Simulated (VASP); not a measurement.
# A VASP study of MnSi (Brownleeite) (optB86b-vdW + U): structure first, properties next, part 7 of 11

How well does optB86b-vdW + U reproduce what experiment finds for MnSi (Brownleeite)? The cell is relaxed first, and properties follow on it. The start is a cell from a database of measured crystal structures.

VASP 6.6.1; optB86b-vdW, DFT+U (Mn d 4 eV), spin-polarised from a ferromagnetic start; plane waves and PAW (Mn_pv, Si).

Still holding for the runs below: The magnetic state follows from one typed start and may not be the lowest.

So far, moment of the cell, from the last line of the log (μB): step 2 (relaxing cell and atoms (optB86b-vdW + U)) 13.6; step 6 (total and projected DOS (optB86b-vdW + U)) 13.8.

**7. Vibrations at Γ (optB86b-vdW + U)**

Zone-centre modes test whether the atoms sit at a minimum within this cell. IBRION = 6 takes the force constants from differences of forces between displaced cells, so the forces must be tight.

Contents of INCAR:

```
SYSTEM = MnSi
PREC = Accurate
ENCUT = 400
EDIFF = 1E-08
NELM = 100
ISMEAR = 1
SIGMA = 0.2
LREAL = .FALSE.
ALGO = Normal
GGA = MK
AGGAC = 0
LUSE_VDW = .TRUE.
PARAM1 = 0.1234
PARAM2 = 1
LASPH = .TRUE.
NBANDS = 55
ISPIN = 2
MAGMOM = 3.754 3.754 3.754 3.754 -0.182 -0.182 -0.182 -0.182
LDAU = .TRUE.
LDAUTYPE = 2
LDAUL = 2 -1
LDAUU = 4 0
LDAUJ = 0 0
LDAUPRINT = 1
LMAXMIX = 4
LORBIT = 11
LWAVE = .FALSE.
LCHARG = .FALSE.
KPAR = 4
IBRION = 6
NFREE = 2
POTIM = 0.015
ISIF = 2
NSW = 1
```

Contents of POSCAR:

```
MnSi
1.0
    4.8892970227      0.0000000000      0.0000000000
    0.0000000000      4.8892970227      0.0000000000
    0.0000000000      0.0000000000      4.8892970227
Mn Si
4 4
Direct
    0.1443272968      0.1443272968      0.1443272968
    0.3556727032      0.8556727032      0.6443272968
    0.6443272968      0.3556727032      0.8556727032
    0.8556727032      0.6443272968      0.3556727032
    0.8441453037      0.8441453037      0.8441453037
    0.6558546963      0.1558546963      0.3441453037
    0.3441453037      0.6558546963      0.1558546963
    0.1558546963      0.3441453037      0.6558546963
```

Contents of KPOINTS:

```
Automatic mesh
0
Gamma
6 6 6
0 0 0
```

PAW data sets: Mn_pv and Si (PBE family, release 64).

On the command line:

```sh
$ mpirun -np 4 vasp_std
```

Log:

```text
[... set-up lines as in an earlier step ...]
 entering main loop
       N       E                     dE             d eps       ncg     rms          rms(c)
DAV:   1     0.700598754410E+03    0.70060E+03   -0.30674E+04  5536   0.116E+03
DAV:   2     0.159460580892E+02   -0.68465E+03   -0.64313E+03  5301   0.375E+02
DAV:   3    -0.308692385742E+02   -0.46815E+02   -0.44895E+02  5852   0.110E+02
DAV:   4    -0.320064075596E+02   -0.11372E+01   -0.11308E+01  6101   0.162E+01
DAV:   5    -0.320238845182E+02   -0.17477E-01   -0.17475E-01  5828   0.229E+00    0.261E+01
DAV:   6    -0.339674129563E+02   -0.19435E+01   -0.51645E+01  5762   0.592E+01    0.325E+01
DAV:   7    -0.293853693912E+02    0.45820E+01   -0.14789E+01  5696   0.335E+01    0.110E+01
DAV:   8    -0.297850525044E+02   -0.39968E+00   -0.10549E+00  6420   0.451E+00    0.680E+00
DAV:   9    -0.296657760709E+02    0.11928E+00   -0.39113E-01  6562   0.427E+00    0.533E+00
DAV:  10    -0.298089248544E+02   -0.14315E+00   -0.11469E-01  5851   0.238E+00    0.300E+00
DAV:  11    -0.298605702323E+02   -0.51645E-01   -0.42794E-02  6599   0.127E+00    0.572E-01
DAV:  12    -0.298619705449E+02   -0.14003E-02   -0.72518E-03  5729   0.371E-01    0.276E-01
DAV:  13    -0.298623226923E+02   -0.35215E-03   -0.47005E-04  6216   0.104E-01    0.986E-02
DAV:  14    -0.298623385443E+02   -0.15852E-04   -0.90623E-05  5793   0.522E-02    0.622E-02
DAV:  15    -0.298623493605E+02   -0.10816E-04   -0.28658E-05  6038   0.296E-02    0.355E-02
DAV:  16    -0.298623566260E+02   -0.72655E-05   -0.70563E-06  5771   0.150E-02    0.252E-02
DAV:  17    -0.298623625687E+02   -0.59427E-05   -0.22863E-06  6436   0.775E-03    0.137E-02
DAV:  18    -0.298623650065E+02   -0.24379E-05   -0.20375E-06  6262   0.680E-03    0.277E-03
DAV:  19    -0.298623650448E+02   -0.38277E-07   -0.21224E-07  5505   0.203E-03    0.173E-03
DAV:  20    -0.298623648591E+02    0.18570E-06   -0.24487E-08  4383   0.116E-03    0.611E-04
DAV:  21    -0.298623649138E+02   -0.54692E-07   -0.11438E-08  3167   0.490E-04    0.461E-04
DAV:  22    -0.298623649370E+02   -0.23145E-07   -0.24077E-09  2972   0.275E-04    0.127E-04
DAV:  23    -0.298623649351E+02    0.18372E-08   -0.42086E-10  2920   0.111E-04
   1 F= -.29862365E+02 E0= -.29862371E+02  d E =0.186481E-04  mag=    13.7857
 Found     2 degrees of freedom:
 Finite differences POTIM= 0.01500 DOF=   2
 bond charge predicted
       N       E                     dE             d eps       ncg     rms          rms(c)
DAV:   1    -0.298299633492E+02    0.32402E-01   -0.11453E+00 34447   0.203E+01    0.934E-01
DAV:   2    -0.298607917211E+02   -0.30828E-01   -0.26391E-01 25151   0.271E+00    0.407E-01
DAV:   3    -0.298620751002E+02   -0.12834E-02   -0.80131E-03 28011   0.694E-01    0.160E-01
DAV:   4    -0.298620764101E+02   -0.13099E-05   -0.59741E-04 28817   0.230E-01    0.117E-01
DAV:   5    -0.298620414022E+02    0.35008E-04   -0.53584E-05 32526   0.101E-01    0.846E-02
DAV:   6    -0.298620157524E+02    0.25650E-04   -0.56234E-05 34309   0.123E-01    0.245E-02
DAV:   7    -0.298620181182E+02   -0.23658E-05   -0.17392E-05 27398   0.369E-02    0.814E-03
DAV:   8    -0.298620183010E+02   -0.18281E-06   -0.14615E-06 27576   0.135E-02    0.476E-03
DAV:   9    -0.298620183573E+02   -0.56327E-07   -0.22679E-07 28662   0.638E-03    0.240E-03
DAV:  10    -0.298620183965E+02   -0.39199E-07   -0.96134E-08 28654   0.329E-03    0.729E-04
DAV:  11    -0.298620184155E+02   -0.18972E-07   -0.14685E-08 17910   0.941E-04    0.385E-04
DAV:  12    -0.298620184157E+02   -0.18736E-09   -0.42191E-09 15477   0.795E-04
   2 F= -.29862018E+02 E0= -.29862031E+02  d E =0.367309E-04  mag=    13.7890
[...]
3 F= -.29861355E+02 E0= -.29861356E+02  d E =0.413076E-05  mag=    13.7822
[...]
4 F= -.29862130E+02 E0= -.29862159E+02  d E =0.876697E-04  mag=    13.7882
 Finite differences progress:
  Degree of freedom:   2/  2
  Displacement:        1/  2
  Total:               3/  4
 bond charge predicted
       N       E                     dE             d eps       ncg     rms          rms(c)
DAV:   1    -0.298610541226E+02    0.10761E-02   -0.10520E-01 24647   0.949E-01    0.174E-01
DAV:   2    -0.298616715755E+02   -0.61745E-03   -0.77930E-03 29563   0.895E-01    0.204E-01
DAV:   3    -0.298615317828E+02    0.13979E-03   -0.98599E-04 28909   0.533E-01    0.817E-02
DAV:   4    -0.298615171712E+02    0.14612E-04   -0.18066E-04 27552   0.770E-02    0.295E-02
DAV:   5    -0.298615212137E+02   -0.40425E-05   -0.32204E-05 32491   0.674E-02    0.150E-02
DAV:   6    -0.298615238224E+02   -0.26087E-05   -0.11281E-05 28133   0.317E-02    0.891E-03
DAV:   7    -0.298615249950E+02   -0.11726E-05   -0.20299E-06 28445   0.133E-02    0.529E-03
DAV:   8    -0.298615252570E+02   -0.26198E-06   -0.65860E-07 28699   0.127E-02    0.319E-03
DAV:   9    -0.298615253044E+02   -0.47465E-07   -0.15834E-07 28552   0.611E-03    0.990E-04
DAV:  10    -0.298615252968E+02    0.76034E-08   -0.43536E-08 26141   0.147E-03
   5 F= -.29861525E+02 E0= -.29861512E+02  d E =-.395001E-04  mag=    13.7834
 Finite differences progress:
  Degree of freedom:   2/  2
  Displacement:        2/  2
  Total:               4/  4
```

It took 7.3 min on 4 MPI ranks of Intel Xeon 6975P-C (Granite Rapids), shared host; peak memory 4.8 GiB; 25 min of CPU time.

From OUTCAR (step 7):

```text
   k-points           NKPTS =     24   k-points in BZ     NKDIM =     24   number of bands    NBANDS=     55

   NELECT =      68.0000    total number of electrons

atom =   1  type =  1  l = 2

 onsite density matrix

spin component  1

  0.8876 -0.0093 -0.0029 -0.0093 -0.0005
 -0.0093  0.8877  0.0019 -0.0093 -0.0024
 -0.0029  0.0019  0.8782  0.0011 -0.0000
 -0.0093 -0.0093  0.0011  0.8877  0.0027
 -0.0005 -0.0024 -0.0000  0.0027  0.8783

spin component  2

  0.1180  0.0066 -0.0038  0.0067  0.0118
  0.0066  0.1177 -0.0081  0.0073 -0.0097
 -0.0038 -0.0081  0.1406  0.0119 -0.0001
  0.0067  0.0073  0.0119  0.1175 -0.0019
  0.0118 -0.0097 -0.0001 -0.0019  0.1405

 occupancies and eigenvectors

  o =  0.1039  v =  0.0000  0.0000  0.0000  0.0000  0.0000  0.1605 -0.7151 -0.3236  0.5592 -0.2132      0.0000  0.0000  0.0000  0.0000  0.0000  0.0000  0.0000  0.0000  0.0000  0.0000
  o =  0.1050  v =  0.0000  0.0000  0.0000  0.0000  0.0000  0.7367 -0.2216  0.1972 -0.5079 -0.3335      0.0000  0.0000  0.0000  0.0000  0.0000  0.0000  0.0000  0.0000  0.0000  0.0000
  o =  0.1315  v =  0.0000  0.0000  0.0000  0.0000  0.0000  0.5724  0.5804  0.0032  0.5792 -0.0014      0.0000  0.0000  0.0000  0.0000  0.0000  0.0000  0.0000  0.0000  0.0000  0.0000
  o =  0.1467  v =  0.0000  0.0000  0.0000  0.0000  0.0000  0.1702  0.1428 -0.9007 -0.3058  0.2142      0.0000  0.0000  0.0000  0.0000  0.0000  0.0000  0.0000  0.0000  0.0000  0.0000
  o =  0.1472  v =  0.0000  0.0000  0.0000  0.0000  0.0000 -0.2736  0.2869 -0.2125 -0.0181 -0.8930      0.0000  0.0000  0.0000  0.0000  0.0000  0.0000  0.0000  0.0000  0.0000  0.0000
  o =  0.8692  v =  0.5773  0.5783 -0.0063  0.5763  0.0120  0.0000  0.0000  0.0000  0.0000  0.0000      0.0000  0.0000  0.0000  0.0000  0.0000  0.0000  0.0000  0.0000  0.0000  0.0000
  o =  0.8775  v =  0.1525 -0.0562  0.9431 -0.0920  0.2751  0.0000  0.0000  0.0000  0.0000  0.0000      0.0000  0.0000  0.0000  0.0000  0.0000  0.0000  0.0000  0.0000  0.0000  0.0000
  o =  0.8776  v = -0.0278  0.1313 -0.2753 -0.1266  0.9435  0.0000  0.0000  0.0000  0.0000  0.0000      0.0000  0.0000  0.0000  0.0000  0.0000  0.0000  0.0000  0.0000  0.0000  0.0000
  o =  0.8976  v = -0.8005  0.4390  0.1857  0.3629  0.0182  0.0000  0.0000  0.0000  0.0000  0.0000      0.0000  0.0000  0.0000  0.0000  0.0000  0.0000  0.0000  0.0000  0.0000  0.0000
  o =  0.8976  v =  0.0443  0.6726  0.0166 -0.7154 -0.1834  0.0000  0.0000  0.0000  0.0000  0.0000      0.0000  0.0000  0.0000  0.0000  0.0000  0.0000  0.0000  0.0000  0.0000  0.0000

atom =   2  type =  1  l = 2

 onsite density matrix

spin component  1

  0.8873  0.0094 -0.0030  0.0094 -0.0003
  0.0094  0.8874 -0.0019 -0.0095  0.0023
 -0.0030 -0.0019  0.8780 -0.0009 -0.0001
  0.0094 -0.0095 -0.0009  0.8872 -0.0036
 -0.0003  0.0023 -0.0001 -0.0036  0.8781

spin component  2

  0.1193 -0.0068 -0.0039 -0.0067  0.0112
 -0.0068  0.1188  0.0079  0.0078  0.0094
 -0.0039  0.0079  0.1407 -0.0124 -0.0001
 -0.0067  0.0078 -0.0124  0.1190  0.0041
  0.0112  0.0094 -0.0001  0.0041  0.1400

 occupancies and eigenvectors

  o =  0.1049  v =  0.0000  0.0000  0.0000  0.0000  0.0000 -0.1823  0.5414 -0.3883 -0.7231 -0.0039      0.0000  0.0000  0.0000  0.0000  0.0000  0.0000  0.0000  0.0000  0.0000  0.0000
  o =  0.1059  v =  0.0000  0.0000  0.0000  0.0000  0.0000  0.7165  0.5297  0.0300  0.2020 -0.4055      0.0000  0.0000  0.0000  0.0000  0.0000  0.0000  0.0000  0.0000  0.0000  0.0000
  o =  0.1331  v =  0.0000  0.0000  0.0000  0.0000  0.0000 -0.6134  0.5528  0.0210  0.5577 -0.0824      0.0000  0.0000  0.0000  0.0000  0.0000  0.0000  0.0000  0.0000  0.0000  0.0000
  o =  0.1463  v =  0.0000  0.0000  0.0000  0.0000  0.0000 -0.1560 -0.3471 -0.5638  0.0861 -0.7279      0.0000  0.0000  0.0000  0.0000  0.0000  0.0000  0.0000  0.0000  0.0000  0.0000
  o =  0.1477  v =  0.0000  0.0000  0.0000  0.0000  0.0000  0.2299  0.0179 -0.7280  0.3433  0.5468      0.0000  0.0000  0.0000  0.0000  0.0000  0.0000  0.0000  0.0000  0.0000  0.0000
[...]
0.705659  0.705659  0.705659     0.030804   -0.148190   -0.340702
      1.738989  4.183638  3.150308    -0.109408   -0.235365    0.301289
      3.150308  1.738989  4.183638     0.104152    0.331918   -0.042203
      4.183638  3.150308  1.738989     0.244364    0.244744    0.002790
      4.127277  4.127277  4.127277     0.081019   -0.301261    0.068965
      3.206668  0.762020  1.682629    -0.025766   -0.200848   -0.013262
      1.682629  3.206668  0.762020    -0.271756    0.064386   -0.274862
      0.762020  1.682629  3.206668    -0.164971    0.164799    0.330566

   8 f  =    6.999568 THz    43.979581 2PiTHz  233.480447 cm-1    28.947873 meV
             X         Y         Z           dx          dy          dz
      0.705659  0.705659  0.705659     0.074294    0.335743   -0.100965
      1.738989  4.183638  3.150308    -0.346076    0.074385   -0.017200
      3.150308  1.738989  4.183638    -0.166795    0.006671   -0.305559
      4.183638  3.150308  1.738989     0.253576   -0.254686    0.187395
      4.127277  4.127277  4.127277     0.328695   -0.082493   -0.144135
      3.206668  0.762020  1.682629     0.008544    0.218553    0.311140
      1.682629  3.206668  0.762020    -0.197962   -0.333112    0.091527
      0.762020  1.682629  3.206668     0.122189   -0.032066    0.075477

   9 f  =    6.999568 THz    43.979581 2PiTHz  233.480447 cm-1    28.947873 meV
             X         Y         Z           dx          dy          dz
      0.705659  0.705659  0.705659    -0.358355    0.014266   -0.092820
      1.738989  4.183638  3.150308     0.056108    0.271951    0.209323
      3.150308  1.738989  4.183638     0.310192   -0.157075   -0.199349
      4.183638  3.150308  1.738989    -0.104271    0.100609    0.315852
      4.127277  4.127277  4.127277     0.022543    0.132476   -0.299302
      3.206668  0.762020  1.682629     0.338195   -0.164340    0.134645
      1.682629  3.206668  0.762020     0.045527    0.001983   -0.176597
      0.762020  1.682629  3.206668    -0.270125   -0.294832    0.011939

  10 f  =    6.444192 THz    40.490055 2PiTHz  214.955120 cm-1    26.651026 meV
             X         Y         Z           dx          dy          dz
      0.705659  0.705659  0.705659     0.068529   -0.342980    0.027500
      1.738989  4.183638  3.150308    -0.060323   -0.231650    0.088105
      3.150308  1.738989  4.183638    -0.331470   -0.049908   -0.225718
      4.183638  3.150308  1.738989    -0.202618    0.061422    0.341323
      4.127277  4.127277  4.127277     0.164649    0.108315   -0.273155
      3.206668  0.762020  1.682629     0.061147    0.050038    0.111478
      1.682629  3.206668  0.762020     0.203082    0.343730   -0.140605
      0.762020  1.682629  3.206668     0.306585    0.285453   -0.021072

  11 f  =    6.444192 THz    40.490055 2PiTHz  214.955120 cm-1    26.651026 meV
             X         Y         Z           dx          dy          dz
      0.705659  0.705659  0.705659    -0.350158    0.030996    0.139849
      1.738989  4.183638  3.150308    -0.119249   -0.168513   -0.347019
      3.150308  1.738989  4.183638     0.059888    0.354528   -0.139687
      4.183638  3.150308  1.738989    -0.171021    0.155020   -0.067482
    [... 144 further lines ...]
      3.206668  0.762020  1.682629    -0.269566    0.108060   -0.011961
      1.682629  3.206668  0.762020    -0.268561    0.110723   -0.010916
      0.762020  1.682629  3.206668    -0.268658    0.110629   -0.009486

 ELASTIC MODULI CONTR FROM IONIC RELAXATION (kBar)
 Direction    XX          YY          ZZ          XY          YZ          ZX
 --------------------------------------------------------------------------------
 XX        -378.1785    188.5499    188.5499      0.0000     -0.0000      0.0000
 YY         188.5499   -378.1785    188.5499     -0.0000      0.0000     -0.0000
 ZZ         188.5499    188.5499   -378.1785      0.0000     -0.0000     -0.0000
 XY          -0.0000     -0.0000      0.0000   -418.3839      0.0000      0.0000
 YZ          -0.0000      0.0000     -0.0000      0.0000   -418.3839     -0.0000
 ZX           0.0000     -0.0000     -0.0000      0.0000     -0.0000   -418.3839
 --------------------------------------------------------------------------------

 magnetization (x)
# of ion       s       p       d       tot
------------------------------------------
    1        0.006   0.001   3.774   3.782
    2        0.006   0.001   3.774   3.782
    3        0.006   0.001   3.774   3.782
    4        0.006   0.001   3.774   3.782
    5       -0.018  -0.154   0.000  -0.172
    6       -0.018  -0.154   0.000  -0.172
    7       -0.018  -0.154   0.000  -0.172
    8       -0.018  -0.154   0.000  -0.172
--------------------------------------------------
tot         -0.048  -0.610  15.096  14.438

[... 7 parts as in an earlier step ...]

[... 14 further parts left out ...]
[key lines of the parts left out:]
E-fermi :   8.9195
```

CONTCAR:

```
MnSi
   1.00000000000000
     4.8892970227000001    0.0000000000000000    0.0000000000000000
     0.0000000000000000    4.8892970227000001    0.0000000000000000
     0.0000000000000000    0.0000000000000000    4.8892970227000001
  Mn              Si
     4     4
Direct
     0.1443272968000002    0.1443272968000002    0.1443272968000002
     0.3556727031999998    0.8556727031999998    0.6443272968000002
     0.6443272968000002    0.3556727031999998    0.8556727031999998
     0.8556727031999998    0.6443272968000002    0.3556727031999998
     0.8410773779981368    0.8441453037000031    0.8441453037000031
     0.6558546962999969    0.1558546962999969    0.3441453037000031
     0.3441453037000031    0.6558546962999969    0.1558546962999969
     0.1558546962999969    0.3441453037000031    0.6558546962999969
```

The last energy, forces, stress and levels in OUTCAR belong to the last displaced cell, not to the cell of POSCAR. A U on the itinerant d states of such a compound is hard to justify; it moves the bands at the Fermi level.

This step gave:

```yaml
bands: 55
pressure_of_the_cell: 0.8194 GPa
largest_force_of_the_cell: 0.03767 eV/Å
```

The modes at Γ (shares of kinetic energy by element, %):

```tsv
mode	frequency (cm⁻¹)	symmetry	Mn %	Si %
1	-0.8	acoustic	66	34
2	-0.8	acoustic	66	34
3	-0.8	acoustic	66	34
4	78.0	E	62	38
5	78.0	E	62	38
6	95.3	T	44	56
7	95.3	T	44	56
8	95.3	T	44	56
9	123.9	T	58	42
10	123.9	T	58	42
11	123.9	T	58	42
12	175.2	A	99	1
13	215.0	T	51	49
14	215.0	T	51	49
15	215.0	T	51	49
16	233.5	T	54	46
17	233.5	T	54	46
18	233.5	T	54	46
19	233.8	E	38	62
20	233.8	E	38	62
21	296.7	A	1	99
22	314.4	T	27	73
23	314.4	T	27	73
24	314.4	T	27	73
```

Displacements in mode 4 (78.0 cm⁻¹), the largest set to 1:
```
Mn1 -0.41 -0.50  0.91
Mn2  0.41  0.50  0.91
Mn3 -0.41  0.50 -0.91
Mn4  0.41 -0.50 -0.91
Si5  0.56  0.44 -1.00
Si6 -0.56 -0.44 -1.00
Si7  0.56 -0.44  1.00
Si8 -0.56  0.44  1.00
```

Displacements in mode 14 (215.0 cm⁻¹), the largest set to 1:
```
Mn1 -0.73  0.06  0.29
Mn2 -0.25 -0.35 -0.72
Mn3  0.13  0.74 -0.29
Mn4 -0.36  0.32 -0.14
Si5  0.46 -0.91  0.45
Si6  1.00 -0.61  0.39
Si7  0.73 -0.15  0.88
Si8  0.18  0.15 -0.03
```

The three acoustic modes lie within 0.8 cm⁻¹ of zero, and all others are real. By the characters of their eigenvectors the optical modes sort into (cm⁻¹) Raman active: E 78, T 95, T 124, A 175, T 215, T 233, E 234, A 297, T 314; infrared active: T 95, T 124, T 215, T 233, T 314.

[end of part 7 of 11]

[Lines on the potential files, build, host, timing and source positions are cut from VASP's logs without a mark.]

[Logs are printed without paths, hosts, clocks, repeated set-up lines and the standing remarks that a program may print on its own settings, such as how far it seeks lower states.]

[Hosts, paths, dates, database ids (printed as entryN), source tags and the programs' standing remarks are cut or masked in the printed files.]

[A measured line is paired with the nearest computed mode of its activity, which favours agreement.]

[In band tables of VASP the shares of atoms and orbitals are scaled to a sum of 1 inside the atoms' spheres.]
